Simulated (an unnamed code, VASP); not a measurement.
## Ta20Te (Te/Ta(100)) in two plane-wave programs

Aim: how closely do two programs agree when they are given the same cell, functional and k mesh? The cell is taken from a series of runs on this material, whose earlier steps may have relaxed, scaled, displaced or heated it; both programs get it as it stands.

Calculated with the unnamed code; plane waves, with VASP 6.6.1 beside it; r2SCAN.

**1. The starting structure**

The cell holds 21 atoms: 20 Ta and 1 Te. Cell: a = 6.620 Å, b = 6.620 Å, c = 26.758 Å, α = 90.0°, β = 90.0°, γ = 90.0°. Vacuum lies along c.

**2. The unnamed code: single point, r2SCAN**

The unnamed code runs on its default PAW (the set named soft_2) files.

With cell and atoms fixed, the geometry can't cause a difference; cores, projectors, grids and the points listed under the comparison can.

input.yaml reads:

```yaml
crystal:
  lattice:
    - [6.62, 0.0, 0.0]
    - [0.0, 6.62, 0.0]
    - [0.0, 0.0, 26.7582090927]
  atoms:
    - { symbol: Ta, position: [0.0, 0.0, 0.3363453798] }
    - { symbol: Ta, position: [0.25, 0.25, 0.398195558] }
    - { symbol: Ta, position: [0.0025888166, 0.0025888166, 0.4613834973] }
    - { symbol: Ta, position: [0.25, 0.25, 0.5262959495] }
    - { symbol: Ta, position: [-0.0122060572, -0.0122060572, 0.5817877358] }
    - { symbol: Ta, position: [0.0, 0.5, 0.3363453798] }
    - { symbol: Ta, position: [0.25, 0.75, 0.398195558] }
    - { symbol: Ta, position: [0.0025888166, 0.4974111834, 0.4613834973] }
    - { symbol: Ta, position: [0.25, 0.75, 0.5257809788] }
    - { symbol: Ta, position: [-0.0122060572, 0.5122060572, 0.5817877358] }
    - { symbol: Ta, position: [0.5, 0.0, 0.3363453798] }
    - { symbol: Ta, position: [0.75, 0.25, 0.398195558] }
    - { symbol: Ta, position: [0.4974111834, 0.0025888166, 0.4613834973] }
    - { symbol: Ta, position: [0.75, 0.25, 0.5257809788] }
    - { symbol: Ta, position: [0.5122060572, -0.0122060572, 0.5817877358] }
    - { symbol: Ta, position: [0.5, 0.5, 0.3363453798] }
    - { symbol: Ta, position: [0.75, 0.75, 0.398195558] }
    - { symbol: Ta, position: [0.4974111834, 0.4974111834, 0.4613834973] }
    - { symbol: Ta, position: [0.75, 0.75, 0.5214590566] }
    - { symbol: Ta, position: [0.5122060572, 0.5122060572, 0.5817877358] }
    - { symbol: Te, position: [0.25, 0.25, 0.6427811037] }
kpoints:
  mp_grid: { grid: [5, 5, 1] }
hamiltonian:
  xc: r2scan
scf:
  occupations: { method: fermi_dirac, width: 0.1 }
  convergence: { dr2_threshold: 1.0e-08 }
efield:
  axis: 3
  dipole_correction: true
  ramp_position: 0.97
  ramp_width: 0.06
output:
  write_potential: true
  write_density: true
  volumetric_format: npy
```

Launch:

```
> dft run input.yaml --threads 4 --pin off --max-ram 12288MiB --backend cpu --events-out ev --progress --plain --runs-dir out
```

Numbers of over 12 decimals in the logs are rounded to 6 here.

The program printed:

```text
Engine: dft, aarch64-unknown-linux-gnu
Pseudopotentials: kind: paw
Pseudopotential: Ta, paw, valence charge 13, recommended cutoff 500 eV (meta_gga), Ta.paw
Pseudopotential: Te, paw, valence charge 16, recommended cutoff 500 eV (meta_gga), Te.paw
Functional definition: r2SCAN
  parameter k0 = 0.174
  parameter k1 = 0.065
  parameter a1 = 4.9479
  exchange = r2scan_x(k0 = k0, k1 = k1, a1 = a1)
  correlation = r2scan_c
Crystal: 21 atoms, lattice volume = 1172.662 Å³
Basis set: ecut = 500 eV, 29729 PW (Γ), exchange–correlation on 200×200×800 points (64 copies of the dense FFT grid, shifted against one another)
Bands: 166, of which v1, the nominal top of the filled ones, is band 138 counted from 1 (137 counted from 0)
Symmetry: 8 space group operations
Space group: P4mm (ITA 99), of the structure as read, at distance tolerance 1.1e-4 Å
k-points: 6 of 25
Non-local potential: Ta, projectors of the file, l = 0: 3, l = 1: 2, l = 2: 2, l = 3: 1
Non-local potential: Te, projectors of the file, l = 0: 2, l = 1: 2, l = 2: 2, l = 3: 2
PAW form: soft (Blöchl's): semilocal exchange-correlation on the pseudo side does not see the compensation charge
PAW frozen core: Ta, regenerated for the run's functional (the file was generated under x = pbe(κ = 0.804, μ = 0.219515), c = pbe(β = 0.066725))
PAW frozen core: Te, regenerated for the run's functional (the file was generated under x = pbe(κ = 0.804, μ = 0.219515), c = pbe(β = 0.066725))
PAW one-centre angular grid: Ta, 590 points (default); XC on 160 Gauss nodes
PAW one-centre angular grid: Te, 590 points (default); XC on 160 Gauss nodes
Initial density: superposition of atomic densities (neutral atoms: chi_scale 0, normalization atom), corrected by the library's trained network
Initial wavefunctions: pseudopotential atomic-orbital guess
Functional: x = r2scan, c = r2scan; τ floored in thin density (d = 2e-4 eV/Å³)
SCF iter   1: F=—  HF=-205869.570612 eV  |F-HF|=—  |Δ(HF+E_count)|=         —  Δρ=8.77e-3  dr2=1.19e1  dr2_τ=4.37e-1  ethr=1.77e-3  p=-0.016 e·Å  D=-2.50e-3 V/Å  ΔV_dip=0.07 eV  dr2_dipole=2.11e-2  V_vac-E_F(+/−)=4.21/4.14 eV  ⟨swp⟩=11.5  Hψ=5016  notcnv=0
efield: sawtooth ramp at fractional position 0.9700 (set: `efield.ramp_position`, or a place that a band, a saddle search or an elastic batch's reference lends), width 0.0600; the density the first Hamiltonian is built on has a dipole p = -0.016 e·Å; the dipole correction subtracts the counter field D = -2.50e-3 V/Å, which shifts the + side's vacuum level by +0.07 eV against the − side's; the planar-averaged density in the ramp window peaks in size at 2.8e-5 e/Å³
preconditioner: auto → LDOS  [metal: Δε(μ)=0.029 eV  Ē_g=4.005 eV  σ=0.100 eV  W_gap=0.07  n_scr=206 (ndim 8)  ℏωp=11.2 eV  f_vac=0.582  D(μ)=16.46/eV (n_scr^D=84)  β→1.0]
SCF iter   2: F=—  HF=-205869.678493 eV  |F-HF|=—  |Δ(HF+E_count)|=   1.08e-1  Δρ=6.78e-3  dr2=7.83e0  dr2_τ=2.09e-1  ethr=1.77e-3  p=0.029 e·Å  D=4.47e-3 V/Å  ΔV_dip=-0.12 eV  dr2_dipole=1.45e-1  V_vac-E_F(+/−)=3.62/3.74 eV  ⟨swp⟩=4.7  Hψ=1776  notcnv=0
SCF iter   3: F=—  HF=-205869.411364 eV  |F-HF|=—  |Δ(HF+E_count)|=   2.67e-1  Δρ=1.26e-3  dr2=1.00e-1  dr2_τ=2.07e-3  ethr=1.77e-3  p=-0.009 e·Å  D=-1.38e-3 V/Å  ΔV_dip=0.04 eV  dr2_dipole=2.68e-2  V_vac-E_F(+/−)=3.93/3.90 eV  ⟨swp⟩=3.3  Hψ=1419  notcnv=0
SCF iter   4: F=—  HF=-205869.417879 eV  |F-HF|=—  |Δ(HF+E_count)|=   6.52e-3  Δρ=4.58e-4  dr2=1.25e-2  dr2_τ=5.40e-4  ethr=3.62e-5  p=0.011 e·Å  D=1.69e-3 V/Å  ΔV_dip=-0.05 eV  dr2_dipole=1.32e-3  V_vac-E_F(+/−)=3.91/3.96 eV  ⟨swp⟩=2.0  Hψ=1412  notcnv=0
SCF iter   5: F=—  HF=-205869.418588 eV  |F-HF|=—  |Δ(HF+E_count)|=   7.09e-4  Δρ=1.38e-4  dr2=1.28e-3  dr2_τ=7.78e-5  ethr=4.51e-6  p=0.012 e·Å  D=1.93e-3 V/Å  ΔV_dip=-0.05 eV  dr2_dipole=6.52e-5  V_vac-E_F(+/−)=3.92/3.97 eV  ⟨swp⟩=2.0  Hψ=1356  notcnv=0
SCF iter   6: F=—  HF=-205869.418627 eV  |F-HF|=—  |Δ(HF+E_count)|=   3.97e-5  Δρ=5.93e-5  dr2=2.43e-4  dr2_τ=9.23e-6  ethr=4.62e-7  p=0.017 e·Å  D=2.56e-3 V/Å  ΔV_dip=-0.07 eV  dr2_dipole=1.23e-5  V_vac-E_F(+/−)=3.92/3.98 eV  ⟨swp⟩=2.2  Hψ=1760  notcnv=0
SCF iter   7: F=—  HF=-205869.418643 eV  |F-HF|=—  |Δ(HF+E_count)|=   1.57e-5  Δρ=1.94e-5  dr2=1.65e-5  dr2_τ=5.33e-7  ethr=8.79e-8  p=0.018 e·Å  D=2.72e-3 V/Å  ΔV_dip=-0.07 eV  dr2_dipole=1.31e-6  V_vac-E_F(+/−)=3.92/3.99 eV  ⟨swp⟩=2.0  Hψ=1730  notcnv=0
SCF iter   8: F=—  HF=-205869.416610 eV  |F-HF|=—  |Δ(HF+E_count)|=   2.03e-3  Δρ=9.05e-6  dr2=4.52e-6  dr2_τ=1.38e-7  ethr=5.98e-9  p=0.019 e·Å  D=2.87e-3 V/Å  ΔV_dip=-0.08 eV  dr2_dipole=1.27e-6  V_vac-E_F(+/−)=3.92/4.00 eV  ⟨swp⟩=3.0  Hψ=1997  notcnv=0
SCF iter   9: F=—  HF=-205869.416610 eV  |F-HF|=—  |Δ(HF+E_count)|=   8.83e-8  Δρ=2.46e-6  dr2=3.24e-7  dr2_τ=1.19e-8  ethr=1.64e-9  p=0.019 e·Å  D=2.92e-3 V/Å  ΔV_dip=-0.08 eV  dr2_dipole=1.07e-7  V_vac-E_F(+/−)=3.92/4.00 eV  ⟨swp⟩=2.0  Hψ=1726  notcnv=0
[...]
SCF converged after 11 iterations
Free energy (F): -205869.416610 eV
Harris-Foulkes:  -205869.416610 eV  (|F-HF|=2.04e-9)
Internal energy: -205868.812401 eV  (E = F + TS)
E sigma→0 (E₀):  -205869.114506 eV
Entropy (-TS):   -0.604209 eV (-28.772 meV/atom)
Fermi energy:    3.555810 eV
Dipole field:    D = 0.002937 V/Å  (p = 0.019031 e·Å, saw-weighted, corrected)
Work function:   Φ+ = 3.9196 eV   Φ− = 3.9982 eV
Levels:          The Fermi level and band energies are counted from a zero that moves with the ramp; work functions are not
--- Per-component energies (eV) ---
  E_band       = -6681.330075
  E_kinetic    = 7472.558812
  E_local      = -326145.792405  (includes V_loc(G=0)·N_el)
  E_nonlocal   = -15.440804
  E_hartree    = 159543.209217
  E_xc         = -4178.202419
  E_vxc        = -4518.057351  (∫ρ·V_xc dr)
  E_paw        = -173140.279464  (= ΣΔE_a)
  E_vpaw       = -2792.217274  (= ΣTr[D̂ρ^β])
  E_aug_tail   = 0.001581  (compensation charges beyond the density's cutoff)
  E_vtau       = 230.583260  (kinetic-family band-sum trace: ∫τ·v_τ [+ j·A + Jᵃ·Aᵃ] dr)
  E_efield     = 0.000028  (sawtooth field / dipole correction)
  E_vefield    = 0.627372  (∫n·V_field dr)
  E_ewald      = 130609.973802
  E_core_change = -14.840750  (= ΣΔE_core)
  E_smearing   = -0.604209  (= −TS)
  E_closure    = 0.000000  (closes the sum)
  Σ components = -205869.416610   (vs F -205869.416610, Δ=0.00e0)
--- Band table (eV; the first three rows and the last of 6) ---
  k-point 0: bands = [... 134 lower, 3.5797, 3.5797, 3.7440, 3.9365, 3.9853, 4.0688, 4.0688, 4.1992, ... 24 higher]
  k-point 1: bands = [... 134 lower, 3.4735, 3.5351, 3.6813, 3.7577, 3.7757, 3.8538, 3.8981, 3.9422, ... 24 higher]
  k-point 2: bands = [... 134 lower, 3.2575, 3.3400, 3.4136, 3.5089, 3.5636, 3.6664, 3.7800, 3.8538, ... 24 higher]
  k-point 5: bands = [... 134 lower, 2.7409, 2.7600, 2.7609, 2.8454, 3.0333, 3.2669, 3.8114, 3.9354, ... 24 higher]
```

Elapsed: 1.7 min, on 4 threads of Arm Neoverse V2, shared host; peak memory 6.3 GiB.

(Part 1 of 2 ends here.)

[Lines on the potential files, build, host, timing and source positions are cut from VASP's logs without a mark.]

[Logs are printed without paths, hosts, clocks, repeated set-up lines and the standing remarks that a program may print on its own settings, such as how far it seeks lower states.]

[Hosts, paths, dates, database ids (printed as entryN), source tags and the programs' standing remarks are cut or masked in the printed files.]

[VASP runs that did not converge can be left out without a line of their own.]
